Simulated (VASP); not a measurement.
VASP runs on RbBr (space group Fm-3m) share one base input (PBE GGA, plane waves, VASP's PBE PAW potentials (set 64)) and change the settings named in each case.

**INCAR**
```
# general
SYSTEM  = RbBr
PREC    = Accurate
ENCUT   = 300
LREAL   = F   # projection in real space or not
LASPH   = T

# electronic loop
EDIFF   = 1E-6
NELM    = 100   # most electronic steps
ALGO    = Normal   # blocked Davidson
LMAXMIX = 4

# smearing
ISMEAR  = 0   # Gaussian
SIGMA   = 0.01

# functional
GGA     = PE   # PBE

# ions
ISIF    = 2   # forces and stress, cell fixed

# output
LWAVE   = F
LCHARG  = F
```

KPOINTS:
```
Automatic mesh
0
gamma
4 4 4
0 0 0
```

### POSCAR
```
RbBr
1.0
  0.0000000000   3.4559500000   3.4559500000
  3.4559500000   0.0000000000   3.4559500000
  3.4559500000   3.4559500000   0.0000000000
Rb Br
1 1
direct
  0.0000000000   0.0000000000   0.0000000000
  0.5000000000   0.5000000000   0.5000000000
```

POTCAR, in this order: Rb_sv Br (PBE.64 set). Program: vasp_std.

| change | E(σ→0) (eV/atom) | pressure (GPa) | gap on the mesh (eV) |
|---|---|---|---|
| base run | -3.0539 | 0.59 | 4.30 |
| AEXX = 0.25, HFRCUT = -1, ISYM = 3, LHFCALC = .TRUE., PRECFOCK = Fast, KPOINTS 1×1×1 Γ-centred mesh | -2.6042 | 6.59 | - |
| NBANDS = 8 | -3.0539 | 0.59 | - |
| ISYM = 0 | -3.0539 | 0.59 | 4.30 |
| KPOINTS 8×8×8 Γ-centred mesh | -3.0540 | 0.59 | 4.30 |
| GGA removed, GGA_COMPAT = .FALSE., LNONCOLLINEAR = .TRUE., LSORBIT = .TRUE., MAGMOM = 0.0 0.0 0.0 0.0 0.0 0.0, POTCAR Rb_sv Br (LDA.64 set), program vasp_ncl | -3.3668 | -1.51 | 3.74 |
| EDIFF = 1E-08 | -3.0539 | 0.59 | 4.30 |
| ENCUT = 180 | -3.0502 | -1.39 | 4.30 |
 Energies of different potentials or functionals have different zeros. The hybrid run samples only Γ, far too coarse for this two-atom cell, so its energy and pressure are not converged and don't show the effect of exact exchange. At ENCUT = 180 the stress carries a Pulay error, which pulls relaxed volumes low.

The structure comes from a computed database's RbBr entry; how it stands against other phases isn't given here. The cell was not relaxed at this level, and it may have been scaled.
